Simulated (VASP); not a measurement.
Calculation: PBEsol GGA, VASP's PBE PAW potentials (set 64) (plane waves; VASP 6.6.1).

VASP ran on this input.

POSCAR:
```
Ta
1
    0.0000000000     2.0879023599     2.0879023599
    2.0879023599    -0.0000000000     2.0879023599
    2.0879023599     2.0879023599    -0.0000000000
Ta
1
Direct
  0.0000000000   0.0000000000   0.0000000000
```

**INCAR**
```
LMAXMIX=6   # l cut-off of mixed one-centre charges
ISMEAR=-5   # tetrahedra, Bloechl
NELM=100   # most electronic steps
ISIF=2   # forces and stress, cell fixed
SYSTEM=Ta
LWAVE=.False.
LORBIT=11   # lm-projected
ENCUT=400   # plane-wave cut-off (eV)
ALGO=Normal
LASPH=.True.
GGA=PS   # PBEsol
LREAL=.False.   # projection in real space or not
NEDOS=601
PREC=Accurate
LCHARG=.True.
EDIFF=1E-7
```

KPOINTS:
```
Automatic mesh
0
Gamma
17 17 17
0 0 0
```

POTCAR, in this order: Ta_pv (PBE.64 set). Program: vasp_std.

Question: What will the output report for the number of irreducible k-points (NKPTS), number of bands (NBANDS), largest plane-wave count, number of space-group operations, FFT grid (NGX, NGY, NGZ)?

Answer: 
number of irreducible k-points (NKPTS): 165
number of bands (NBANDS): 9
largest plane-wave count: 338
number of space-group operations: 48
FFT grid (NGX, NGY, NGZ): 20 × 20 × 20

The structure comes from a measured Ta entry (Fm-3m) of the Crystallography Open Database, whose conditions weren't checked. It was relaxed first.
